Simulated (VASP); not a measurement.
Data:

```yaml
crystal:
  lattice:
    - [2.93309, 0.00000, 0.00000]
    - [0.00000, 2.93309, 0.00000]
    - [0.00000, 0.00000, 2.93309]
  atoms:
    - { symbol: Cr, position: [0.00000, 0.00000, 0.00000], spin: 1.5 }
    - { symbol: Cr, position: [0.50000, 0.50000, 0.50000], spin: -1.5 }
```

Method: RPBE GGA, VASP's PBE PAW potentials (set 64) (plane waves; VASP). Settings: 520 eV cut-off, 13×13×13 Γ-centred mesh, first-order Methfessel-Paxton smearing of 0.10 eV, potentials Cr_pv.

Problem. The job: Cr (bcc, AFM order), 2 atoms, RPBE, static run, 520 eV, 13×13×13 Γ-centred mesh. Roughly how much core time does it take on a busy server core?

Solution. About 50 core-seconds (one run on a shared machine, a rough figure). It had 84 irreducible k-points, 16 bands, up to 703 plane waves and 19 electronic steps.

The compound is Cr in the bcc, AFM order structure. This cell is one point of a volume scan, at 1.03 of the reference volume.
